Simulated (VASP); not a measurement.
Here is a VASP 6.6.1 calculation.

File INCAR:

```
ALGO     = Normal         # electronic algorithm
EDIFF    = 1E-6           # SCF threshold, eV
ENCUT    = 520            # plane-wave cutoff, eV
GGA      = PS             # functional
ISIF     = 2              # what is computed and relaxed
ISMEAR   = 0              # smearing method
ISPIN    = 2              # spin polarisation
LASPH    = True           # aspherical terms in the spheres
LCHARG   = False          # write CHGCAR
LDAU     = True           # DFT+U
LDAUJ    = 0 0          
LDAUL    = 3 -1           # shell
LDAUPRINT= 1            
LDAUTYPE = 2            
LDAUU    = 4 0            # U, eV
LMAXMIX  = 6              # l up to which the mixer works
LORBIT   = 11             # projections on sites
LREAL    = False          # projectors in reciprocal space
LWAVE    = False          # write WAVECAR
MAGMOM   = 6 0            # initial moments
NELM     = 100            # most SCF steps
NUPDOWN  = 4              # fixed moment
PREC     = Accurate       # precision mode
SIGMA    = 0.05           # smearing width, eV
```

File KPOINTS:

```
k-points
0
Gamma
  7 7 7
```

The input POSCAR:

```
TbO
1.0
    2.7838380500      0.0000000000      0.0000000000
    0.0000000000      2.7838380500      0.0000000000
    0.0000000000      0.0000000000      2.7838380500
Tb O
1 1
Direct
    0.0000000000      0.0000000000      0.0000000000
    0.5000000000      0.5000000000      0.5000000000
```

Potentials or basis: VASP PAW PBE potentials, release 64 (Tb, O).

The run is started by

```sh
$ cat potpaw_PBE.64/Tb/POTCAR potpaw_PBE.64/O/POTCAR > POTCAR
$ mpirun -np 1 vasp_std > vasp.out
```

(1) Estimate the pressure.

Results:

(1) 39.0 GPa.

Caveat: the magnetic or orbital state may not be the lowest; the moment is held away from its start; the pressure on the cell as given is tens of GPa; the PAW data sets were made with another functional, which shifts forces and pressure a little; the total moment is fixed, so each spin has its own Fermi level.

Run time: the PBEsol+U single point behind this (2 atoms in its input) took 26 s (wall time) on one MPI rank of Intel Xeon 6975P-C (Granite Rapids). The host was shared, so the time is rough.
